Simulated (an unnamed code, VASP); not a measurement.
**W12Cl (W(110)) in two plane-wave programs**

Aim: how closely do two programs agree when they are given the same cell, functional and k mesh? The structure shown is the end of the VASP relaxation below.

Method: plane waves, with VASP 6.6.1 beside it; single point at PBEsol, in the unnamed code.

### Step 1. The structure

The cell holds 13 atoms: 12 W and 1 Cl. Cell: a = 6.288 Å, b = 5.446 Å, c = 19.447 Å, α = 90.0°, β = 90.0°, γ = 54.7°. It derives from W. As first built, before any earlier steps moved the atoms (in the runner's words): Cl over the ontop site of W(110). Vacuum lies along c.

Coordinates:

```xyz
13
Lattice="6.2883 0.0000 0.0000 3.1442 4.4465 0.0000 0.0000 0.0000 19.4465" Properties=species:S:1:pos:R:3
W     0.0000    0.0000    7.5000
W     3.1442    0.0000    7.5000
W     1.5721    2.2233    7.5000
W     4.7162    2.2233    7.5000
W     6.2883    2.1951    9.6657
W     3.1442    2.2514    9.6657
W     4.7066    0.0000    9.6306
W     1.5817    0.0000    9.6306
W     0.0000    0.0000   12.0603
W     3.1442    0.0000   11.7463
W     1.5721    2.2233   11.7596
W     4.7162    2.2233   11.7596
Cl    0.0000    0.0000   14.3329
```

### Step 2. VASP: relaxation, PBEsol

This run makes the geometry at which the two programs are then compared.

Lines of VASP's logs that name or quote its potential files are left out.

INCAR

```
SYSTEM = W12Cl
PREC = Normal
ENCUT = 320
EDIFF = 1E-05
NELM = 120
ISMEAR = 1
SIGMA = 0.15
LREAL = Auto
ALGO = Fast
GGA = PS
NBANDS = 52
LASPH = .TRUE.
LORBIT = 11
LWAVE = .FALSE.
LCHARG = .FALSE.
KPAR = 2
NCORE = 2
IBRION = 2
NSW = 50
ISIF = 2
EDIFFG = -0.03
POTIM = 0.4
MAXMIX = 40
IDIPOL = 3
LDIPOL = .TRUE.
DIPOL = 0.5 0.5 0.512
```

POSCAR

```
W12Cl
1.0
    6.2883230688      0.0000000000      0.0000000000
    3.1441615344      4.4465158842      0.0000000000
    0.0000000000      0.0000000000     19.4465158842
W Cl
12 1
Selective dynamics
Direct
    0.0000000000      0.0000000000      0.3856732000  F F F
    0.5000000000      0.0000000000      0.3856732000  F F F
    0.0000000000      0.5000000000      0.3856732000  F F F
    0.5000000000      0.5000000000      0.3856732000  F F F
    0.7500000000      0.5000000000      0.4960352500  T T T
    0.2500000000      0.5000000000      0.4960352500  T T T
    0.7500000000      0.0000000000      0.4960352500  T T T
    0.2500000000      0.0000000000      0.4960352500  T T T
    0.0000000000      0.0000000000      0.6063704300  T T T
    0.5000000000      0.0000000000      0.6063704300  T T T
    0.0000000000      0.5000000000      0.6063704300  T T T
    0.5000000000      0.5000000000      0.6063704300  T T T
    0.0000000000      0.0000000000      0.7040743100  T T T
```

KPOINTS

```
Automatic mesh
0
Gamma
5 5 1
0 0 0
```

PAW data sets: W and Cl (PBE family, release 64).

Launch:

```sh
$ mpirun -np 4 vasp_std
```

Numbers of over 12 decimals in the logs are rounded to 6 here.

The program printed:

```text
[banner, memory and clock lines left out]
running    4 mpi-ranks, on    1 nodes
 distrk:  each k-point on    2 cores,    2 groups
 distr:  one band on    2 cores,    1 groups

 POSCAR found type information on POSCAR W Cl
 POSCAR found :  2 types and      13 ions
|                                                                             |
|               ----> ADVICE to this user running VASP <----                  |
|                                                                             |
|     You enforced a specific xc type in the INCAR file but a different       |
|     [... a line on the potential file left out ...]
|     I HOPE YOU KNOW WHAT YOU ARE DOING!                                     |
|                                                                             |

 LDA part: xc-table for (Slater+PW92), standard interpolation
 POSCAR, INCAR and KPOINTS ok, starting setup
 FFT: planning ... GRIDC
 FFT: planning ... GRID_SOFT
 FFT: planning ... GRID
 WAVECAR not read
 entering main loop
       N       E                     dE             d eps       ncg     rms          rms(c)
DAV:   1     0.347986504220E+03    0.34799E+03   -0.23024E+04   936   0.822E+02
DAV:   2    -0.113209521331E+03   -0.46120E+03   -0.43943E+03  1328   0.221E+02
DAV:   3    -0.161967495866E+03   -0.48758E+02   -0.46838E+02  1080   0.742E+01
DAV:   4    -0.165532988425E+03   -0.35655E+01   -0.34989E+01  1520   0.172E+01
DAV:   5    -0.165635698486E+03   -0.10271E+00   -0.10222E+00  1472   0.321E+00    0.765E+01
RMM:   6    -0.159480011657E+03    0.61557E+01   -0.22360E+01   980   0.130E+01    0.367E+01
RMM:   7    -0.250778047237E+03   -0.91298E+02   -0.26217E+02  1538   0.336E+01    0.268E+01
RMM:   8    -0.154675095576E+03    0.96103E+02   -0.70025E+01  1247   0.216E+01    0.863E+00
RMM:   9    -0.155484624449E+03   -0.80953E+00   -0.12767E+01  1230   0.820E+00    0.569E+00
RMM:  10    -0.155444606610E+03    0.40018E-01   -0.21777E+00   973   0.462E+00    0.403E+00
RMM:  11    -0.155193305263E+03    0.25130E+00   -0.12086E+00  1288   0.270E+00    0.179E+00
RMM:  12    -0.155168870077E+03    0.24435E-01   -0.15590E-01  1044   0.115E+00    0.130E+00
RMM:  13    -0.155127270104E+03    0.41600E-01   -0.13171E-01  1159   0.809E-01    0.629E-01
RMM:  14    -0.155126345948E+03    0.92416E-03   -0.77844E-02  1318   0.526E-01    0.273E-01
RMM:  15    -0.155125281010E+03    0.10649E-02   -0.78114E-03  1008   0.265E-01    0.188E-01
RMM:  16    -0.155125701534E+03   -0.42052E-03   -0.44952E-03  1297   0.142E-01    0.105E-01
RMM:  17    -0.155125600870E+03    0.10066E-03   -0.14328E-03  1210   0.758E-02    0.350E-02
RMM:  18    -0.155125689089E+03   -0.88219E-04   -0.80354E-04  1186   0.627E-02    0.475E-02
RMM:  19    -0.155125674133E+03    0.14956E-04   -0.19517E-04  1093   0.350E-02    0.302E-02
RMM:  20    -0.155125681800E+03   -0.76671E-05   -0.81638E-05   887   0.241E-02
   1 F= -.15512568E+03 E0= -.15512102E+03  d E =-.155126E+03
[... from here on, the cycles between the ionic steps are left out ...]
  13 F= -.15775642E+03 E0= -.15775826E+03  d E =-.339502E-01
  14 F= -.15777026E+03 E0= -.15777200E+03  d E =-.138428E-01
  15 F= -.15777679E+03 E0= -.15777842E+03  d E =-.203723E-01
  16 F= -.15777694E+03 E0= -.15777855E+03  d E =-.205170E-01
  17 F= -.15778180E+03 E0= -.15778315E+03  d E =-.486359E-02
  18 F= -.15778185E+03 E0= -.15778319E+03  d E =-.491491E-02
  19 F= -.15778456E+03 E0= -.15778577E+03  d E =-.270724E-02
  20 F= -.15778530E+03 E0= -.15778643E+03  d E =-.344333E-02
  21 F= -.15778523E+03 E0= -.15778618E+03  d E =-.337983E-02
  22 F= -.15778552E+03 E0= -.15778657E+03  d E =-.366753E-02
 curvature:  -1.84 expect dE=-0.173E-02 dE for cont linesearch -0.417E-05
 trial: gam= 0.41568 g(F)=  0.941E-03 g(S)=  0.000E+00 ort = 0.887E-04 (trialstep = 0.193E+01)
 search vector abs. value=  0.161E-02
 bond charge predicted
       N       E                     dE             d eps       ncg     rms          rms(c)
DAV:   1    -0.157785512629E+03    0.45305E-05   -0.49535E-01   936   0.236E+00    0.306E-01
RMM:   2    -0.157786267826E+03   -0.75520E-03   -0.11974E-02   978   0.420E-01    0.199E-01
RMM:   3    -0.157786517784E+03   -0.24996E-03   -0.30394E-03  1182   0.176E-01    0.105E-01
RMM:   4    -0.157786599838E+03   -0.82054E-04   -0.92015E-04  1120   0.846E-02    0.239E-01
RMM:   5    -0.157786723489E+03   -0.12365E-03   -0.46013E-04   989   0.654E-02    0.149E-01
RMM:   6    -0.157786726693E+03   -0.32044E-05   -0.12787E-04  1014   0.365E-02    0.956E-02
RMM:   7    -0.157786670590E+03    0.56104E-04   -0.28139E-05   639   0.162E-02    0.755E-02
RMM:   8    -0.157786593124E+03    0.77466E-04   -0.91282E-05   785   0.216E-02    0.864E-02
RMM:   9    -0.157786544820E+03    0.48304E-04   -0.10637E-04   838   0.244E-02    0.129E-01
RMM:  10    -0.157786536721E+03    0.80997E-05   -0.12216E-04   881   0.262E-02    0.137E-01
RMM:  11    -0.157786536920E+03   -0.19961E-06   -0.71849E-06   566   0.106E-02
  23 F= -.15778654E+03 E0= -.15778764E+03  d E =-.101681E-02
 trial-energy change:   -0.001017  1 .order   -0.001056   -0.001883   -0.000228
 step:   2.1924(harm=  2.1924)  dis= 0.01139  next Energy=  -157.786592 (dE=-0.107E-02)
 reached required accuracy - stopping structural energy minimisation
```

From OUTCAR (step 2):

```text
ion  position               nearest neighbor table
   1  0.000  0.000  0.386-   7 2.66   8 2.66   3 2.72   3 2.72   4 2.72   4 2.72   6 3.09   5 3.09
                             2 3.14   2 3.14
   2  0.500  0.000  0.386-   7 2.66   8 2.66   4 2.72   3 2.72   4 2.72   3 2.72   5 3.09   6 3.09
                             1 3.14   1 3.14
   3  0.000  0.500  0.386-   5 2.66   6 2.66   1 2.72   1 2.72   2 2.72   2 2.72   8 3.09   7 3.09
                             4 3.14   4 3.14
   4  0.500  0.500  0.386-   5 2.66   6 2.66   2 2.72   1 2.72   2 2.72   1 2.72   7 3.09   8 3.09
                             3 3.14   3 3.14
   5  0.750  0.500  0.496-  11 2.66  12 2.66   3 2.66   4 2.66   7 2.72   7 2.72   8 2.72   8 2.72
                             9 3.09  10 3.09   2 3.09   1 3.09   6 3.14   6 3.14
   6  0.250  0.500  0.496-  11 2.66  12 2.66   3 2.66   4 2.66   8 2.72   7 2.72   8 2.72   7 2.72
                            10 3.09   9 3.09   1 3.09   2 3.09   5 3.14   5 3.14
   7  0.750  0.000  0.496-   9 2.66  10 2.66   1 2.66   2 2.66   5 2.72   5 2.72   6 2.72   6 2.72
                            11 3.09  12 3.09   4 3.09   3 3.09   8 3.14   8 3.14
   8  0.250  0.000  0.496-   9 2.66  10 2.66   1 2.66   2 2.66   6 2.72   5 2.72   6 2.72   5 2.72
                            12 3.09  11 3.09   3 3.09   4 3.09   7 3.14   7 3.14
   9  0.000  0.000  0.606-  13 1.90   8 2.66   7 2.66  11 2.72  11 2.72  12 2.72  12 2.72   6 3.09
                             5 3.09  10 3.14  10 3.14
  10  0.500  0.000  0.606-   7 2.66   8 2.66  12 2.72  11 2.72  12 2.72  11 2.72   5 3.09   6 3.09
                             9 3.14   9 3.14
  11  0.000  0.500  0.606-   5 2.66   6 2.66   9 2.72   9 2.72  10 2.72  10 2.72   8 3.09   7 3.09
                            12 3.14  12 3.14
  12  0.500  0.500  0.606-   5 2.66   6 2.66  10 2.72   9 2.72  10 2.72   9 2.72   7 3.09   8 3.09
                            11 3.14  11 3.14
  13  0.000  0.000  0.704-   9 1.90

  LATTYP: Found a base centered orthorhombic cell.
 ALAT       =     6.2883230688
 B/A-ratio  =     1.4142135624
 C/A-ratio  =     3.0924804072

 Subroutine GETGRP returns: Found  4 space group operations
 (whereof  4 operations were pure point group operations)

The static configuration has the point symmetry C_2v.

 Found      9 irreducible k-points:

   k-points           NKPTS =      9   k-points in BZ     NKDIM =      9   number of bands    NBANDS=     52

   dimension x,y,z NGX =    28 NGY =   24 NGZ =   90
   dimension x,y,z NGXF=    56 NGYF=   48 NGZF=  180

   ENCUT  =  320.0 eV  23.52 Ry    4.85 a.u.   9.17  7.94 28.36*2*pi/ulx,y,z

   NELECT =      79.0000    total number of electrons

 k-points in reciprocal lattice and weights: Automatic mesh
   0.00000000  0.00000000  0.00000000       0.040
   0.20000000 -0.00000000  0.00000000       0.160
   0.40000000 -0.00000000  0.00000000       0.160
   0.00000000  0.20000000  0.00000000       0.080
   0.40000000  0.20000000  0.00000000       0.080
  -0.40000000  0.20000000  0.00000000       0.160
  -0.20000000  0.20000000  0.00000000       0.160
   0.00000000  0.40000000  0.00000000       0.080
  -0.20000000  0.40000000  0.00000000       0.080

 dipolmoment           0.000000      0.000000      0.032990 electrons x Angstroem

 average (electrostatic) potential at core
       1 -45.3975       2 -45.3516       3 -45.4298       4 -45.4298       5 -45.5133
       6 -45.5133       7 -45.5376       8 -45.5376       9 -45.8454      10 -45.3334
      11 -45.3565      12 -45.3565      13 -96.5259

 E-fermi :  -0.2575

 k-point     1 :       0.0000    0.0000    0.0000
  band No.  band energies     occupation
    ...
     31      -1.5391      2.00000
     32      -1.2331      2.00000
     33      -0.8662      2.00000
     34      -0.4895      2.05103
     35      -0.3516      1.86426
     36      -0.1236     -0.02014
     37       0.0630     -0.01004
     38       0.2850     -0.00000
     39       0.3086     -0.00000
     40       0.7868     -0.00000
    ...

 k-point     2 :       0.2000   -0.0000    0.0000
  band No.  band energies     occupation
    ...
     33      -0.8672      2.00000
     34      -0.7893      2.00001
     35      -0.6818      2.00047
     36      -0.5592      2.01540
     37      -0.3517      1.86457
     38      -0.1108     -0.04524
     39       0.0802     -0.00655
     40       0.2146     -0.00008
     41       0.3103     -0.00000
     42       0.5438     -0.00000
    ...

 k-point     3 :       0.4000   -0.0000    0.0000
  band No.  band energies     occupation
    ...
     36      -1.1486      2.00000
     37      -1.1025      2.00000
     38      -0.6874      2.00039
     39      -0.4303      2.06913
     40      -0.3579      1.89754
     41      -0.1092     -0.04781
     42       0.2322     -0.00004
     43       0.2512     -0.00002
     44       0.5599     -0.00000
     45       0.7447     -0.00000
    ...

  Total      -19.2802693    -11.8444326     -0.6491911      0.0000000      0.0000000      0.0000000
  in kB      -56.8103130    -34.9002347     -1.9128753      0.0000000      0.0000000      0.0000000
  external PRESSURE =     -31.2078077 kB  Pullay stress =       0.0000000 kB

  energy-cutoff  :      320.00
  volume of cell :      543.75
      direct lattice vectors                 reciprocal lattice vectors
     6.288323069  0.000000000  0.000000000     0.159024908 -0.112447591  0.000000000
     3.144161534  4.446515884  0.000000000     0.000000000  0.224895182  0.000000000
     0.000000000  0.000000000 19.446515884     0.000000000  0.000000000  0.051423093

 POSITION                                       TOTAL-FORCE (eV/Angst)
 -----------------------------------------------------------------------------------
      0.00000      0.00000      7.50000        -0.000000      0.000000      0.264779
      3.14416      0.00000      7.50000        -0.000000      0.000000      0.169342
      1.57208      2.22326      7.50000        -0.000000      0.000000     -0.212647
      4.71624      2.22326      7.50000        -0.000000      0.000000     -0.212647
      6.28832      2.19508      9.66568        -0.000000     -0.008583     -0.019193
      3.14416      2.25144      9.66568        -0.000000      0.008583     -0.019193
      4.70661      0.00000      9.63055         0.021941     -0.000000      0.011903
      1.58171      0.00000      9.63055        -0.021941      0.000000      0.011903
      0.00000      0.00000     12.06032        -0.000000      0.000000      0.007374
      3.14416      0.00000     11.74634        -0.000000      0.000000      0.017236
      1.57208      2.22326     11.75957        -0.000000      0.000000     -0.021257
      4.71624      2.22326     11.75957        -0.000000      0.000000     -0.021257
      0.00000      0.00000     14.33289        -0.000000      0.000000      0.023657
 -----------------------------------------------------------------------------------
    total drift:                               -0.000012     -0.000018     -0.006860

  FREE ENERGIE OF THE ION-ELECTRON SYSTEM (eV)
  ---------------------------------------------------
  free  energy   TOTEN  =      -157.7865369202 eV

  energy  without entropy=     -157.7898452882  energy(sigma->0) =     -157.78763971

 reached required accuracy - stopping structural energy minimisation

 vacuum level on the upper side and lower side of the slab         4.886         4.704

 total charge
# of ion       s       p       d       tot
------------------------------------------
    1        0.687   0.566   4.155   5.408
    2        0.687   0.561   4.172   5.420
    3        0.681   0.559   4.149   5.389
    4        0.681   0.559   4.149   5.389
    5        0.701   0.747   4.351   5.799
    6        0.701   0.747   4.351   5.799
    7        0.691   0.737   4.314   5.742
    8        0.691   0.737   4.314   5.742
    9        0.658   0.592   4.136   5.386
   10        0.693   0.560   4.203   5.456
   11        0.686   0.555   4.210   5.452
   12        0.686   0.555   4.210   5.452
   13        1.598   3.463   0.000   5.061
--------------------------------------------------
tot          9.841  10.939  50.714  71.493

[... 3 further parts left out ...]
```

CONTCAR:

```
W12Cl
   1.00000000000000
     6.2883230687999996    0.0000000000000000    0.0000000000000000
     3.1441615343999998    4.4465158842000001    0.0000000000000000
     0.0000000000000000    0.0000000000000000   19.4465158842000001
  W               Cl
    12     1
Selective dynamics
Direct
     0.0000000000000000    0.0000000000000000    0.3856731999999994   F   F   F
     0.5000000000000000    0.0000000000000000    0.3856731999999994   F   F   F
     0.0000000000000000    0.5000000000000000    0.3856731999999994   F   F   F
     0.5000000000000000    0.5000000000000000    0.3856731999999994   F   F   F
     0.7531684887719895    0.4936630224560208    0.4970389836237239   T   T   T
     0.2468315112280104    0.5063369775439793    0.4970389836237239   T   T   T
     0.7484679967118846    0.0000000000000000    0.4952328729708014   T   T   T
     0.2515320032881156    0.0000000000000000    0.4952328729708014   T   T   T
     0.0000000000000000    0.0000000000000000    0.6201791641435247   T   T   T
     0.5000000000000000    0.0000000000000000    0.6040331838925472   T   T   T
     0.0000000000000000    0.5000000000000000    0.6047135770815616   T   T   T
     0.5000000000000000    0.5000000000000000    0.6047135770815616   T   T   T
     0.0000000000000000    0.0000000000000000    0.7370414912441864   T   T   T
```

This run has no spin polarisation, so a moment on W, if there is one, isn't seen. Its electron count is odd, so without a moment it is a metal by construction. The PAW data sets were made with PBE, which is usual practice but a small mismatch for other functionals. The data set W keeps the semicore shell frozen, which is cheaper and a little less accurate. The run keeps the 4 symmetry operations of its start, so it cannot find a distortion of lower symmetry.

(Part 1 of 2 ends here.)

[Lines on the potential files, build, host, timing and source positions are cut from VASP's logs without a mark.]

[Logs are printed without paths, hosts, clocks, repeated set-up lines and the standing remarks that a program may print on its own settings, such as how far it seeks lower states.]

[Hosts, paths, dates, database ids (printed as entryN), source tags and the programs' standing remarks are cut or masked in the printed files.]
